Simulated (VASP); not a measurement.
## Pd (relaxed from the hcp structure, space group P6_3/mmc): computed properties

Method: r2SCAN meta-GGA, VASP's PBE PAW potentials (set 64) (plane waves; VASP).

```
Property                                                                               Result
----------------------------------  ---------------------------------------------------------
space group                                                                    P6_3/mmc (194)
cell                                a = b = 2.739 Å, c = 4.621 Å, α = β = 90.00°, γ = 120.00°
volume per atom                                                                 15.01 Å³/atom
band gap (over mesh and band path)                   none (metal, semimetal or under 0.01 eV)
density                                                                           11.78 g/cm³
```

Space group P6₃/mmc (No. 194); a = b = 2.739 Å, c = 4.621 Å, α = β = 90.00°, γ = 120.00°

| atom | site | symmetry | x | y | z |
|---|---|---|---|---|---|
| Pd | 2c | -6m2 | 0.3333 | 0.6667 | 0.2500 |

The structure was generated: Pd was put into the hcp type (P6_3/mmc), which need not be its known phase. It was relaxed first. Symmetry was kept, so distortions that lower it aren't found.
